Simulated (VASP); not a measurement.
Computed with vdW-DF2, VASP's PBE PAW potentials (set 64) (plane waves; VASP).

VASP ran on this input.

KPOINTS:
```
kpoints
0
G
14 14 14
0 0 0
```

File POSCAR:
```
TaC
1.0
  0.0000000000   2.3014206527   2.3014206527
  2.3014206527   0.0000000000   2.3014206527
  2.3014206527   2.3014206527   0.0000000000
Ta C
1 1
direct
  0.0000000000   0.0000000000   0.0000000000
  0.5000000000   0.5000000000   0.5000000000
```

**INCAR**
```
# general
SYSTEM   = TaC
PREC     = Accurate
ENCUT    = 520   # plane-wave cut-off (eV)
LREAL    = .FALSE.
LASPH    = .TRUE.   # aspherical one-centre terms

# electronic loop
EDIFF    = 1E-7
NELM     = 100   # most electronic steps
ALGO     = Normal
LMAXMIX  = 6

# smearing
ISMEAR   = 1   # Methfessel-Paxton
SIGMA    = 0.1   # width (eV)

# functional
GGA      = ML
LUSE_VDW = .TRUE.
AGGAC    = 0.0
ZAB_VDW  = -1.8867

# ions
ISIF     = 2

# output
LWAVE    = .FALSE.
LCHARG   = .FALSE.
```

POTCAR, in this order: Ta_pv C (PBE.64 set). Program: vasp_std.

What VASP printed:

**OSZICAR**
```
       N       E                     dE             d eps       ncg     rms          rms(c)
DAV:   1     0.853933797503E+02    0.85393E+02   -0.82010E+03  2288   0.130E+03
DAV:   2    -0.172632241476E+02   -0.10266E+03   -0.98775E+02  2643   0.318E+02
DAV:   3    -0.210068033336E+02   -0.37436E+01   -0.36751E+01  2935   0.546E+01
DAV:   4    -0.210698302873E+02   -0.63027E-01   -0.62741E-01  2875   0.659E+00
DAV:   5    -0.210708802235E+02   -0.10499E-02   -0.10490E-02  2988   0.671E-01    0.210E+01
DAV:   6    -0.165646337012E+02    0.45062E+01   -0.27727E+01  2539   0.373E+01    0.700E+00
DAV:   7    -0.164380941275E+02    0.12654E+00   -0.79422E-01  2607   0.733E+00    0.492E+00
DAV:   8    -0.164324866959E+02    0.56074E-02   -0.11237E-01  2524   0.353E+00    0.796E-01
DAV:   9    -0.164294008386E+02    0.30859E-02   -0.21217E-02  2644   0.976E-01    0.307E-01
DAV:  10    -0.164295788202E+02   -0.17798E-03   -0.32341E-03  2748   0.488E-01    0.464E-02
DAV:  11    -0.164295636117E+02    0.15208E-04   -0.13419E-04  2683   0.112E-01    0.170E-02
DAV:  12    -0.164295693808E+02   -0.57691E-05   -0.51003E-05  2646   0.678E-02    0.909E-03
DAV:  13    -0.164295687783E+02    0.60250E-06   -0.17998E-06  2683   0.150E-02    0.296E-03
DAV:  14    -0.164295693440E+02   -0.56566E-06   -0.11503E-06  2528   0.988E-03    0.674E-04
DAV:  15    -0.164295694700E+02   -0.12597E-06   -0.67267E-08  1267   0.260E-03    0.339E-04
DAV:  16    -0.164295694575E+02    0.12449E-07   -0.80544E-09  1210   0.102E-03
   1 F= -.16429569E+02 E0= -.16429347E+02  d E =-.667245E-03
```

### OUTCAR
```
------------------------ aborting loop because EDIFF is reached ----------------------------------------
  FORCE on cell =-STRESS in cart. coord.  units (eV):
  Direction    XX          YY          ZZ          XY          YZ          ZX
  --------------------------------------------------------------------------------------
  Total       -1.1913103     -1.1913103     -1.1913103      0.0000000      0.0000000      0.0000000
  in kB      -78.2920113    -78.2920113    -78.2920113      0.0000000      0.0000000      0.0000000
  external PRESSURE =     -78.2920113 kB  Pullay stress =       0.0000000 kB
  volume of cell :       24.38
      direct lattice vectors                 reciprocal lattice vectors
     0.000000000  2.301420653  2.301420653    -0.217257110  0.217257110  0.217257110
     2.301420653  0.000000000  2.301420653     0.217257110 -0.217257110  0.217257110
     2.301420653  2.301420653  0.000000000     0.217257110  0.217257110 -0.217257110
  FREE ENERGIE OF THE ION-ELECTRON SYSTEM (eV)
  ---------------------------------------------------
  free  energy   TOTEN  =       -16.4295694575 eV

  energy  without entropy=      -16.4289022123  energy(sigma->0) =      -16.42934704
```
(Selected blocks of OUTCAR.)

The compound is TaC in the rock salt structure. This cell is one point of a volume scan, at 1.03 of the reference volume. The electron count is odd and the run is not spin-polarised, which forces a metal.
